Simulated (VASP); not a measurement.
```
Ag2O
1.0
    4.75398     0.00000     0.00000
    0.00000     4.75398     0.00000
    0.00000     0.00000     4.75398
Ag O
4 2
Direct
  0.75000   0.25000   0.75000
  0.25000   0.75000   0.75000
  0.75000   0.75000   0.25000
  0.25000   0.25000   0.25000
  0.00000   0.00000   0.00000
  0.50000   0.50000   0.50000
```

Calculation: r2SCAN meta-GGA, VASP's PBE PAW potentials (set 64) (plane waves; VASP). Run with 520 eV cut-off, 5×5×5 Γ-centred mesh, tetrahedra with Blöchl corrections, potentials Ag O.

The cores are frozen, which limits the accuracy of field gradients.

Question: Give the principal components of the electric field gradient (V/Å²) and the asymmetry η at each nucleus.

Answer: 
```tsv
atom	Vxx	Vyy	Vzz	η
Ag1	87.0	87.0	-173.9	0.00
Ag2	87.0	87.0	-173.9	0.00
Ag3	87.0	87.0	-173.9	0.00
Ag4	87.0	87.0	-173.9	0.00
O5	0.0	0.0	0.0	-
O6	0.0	0.0	0.0	-
```

The compound is Ag2O in the cuprite structure. It was relaxed first.
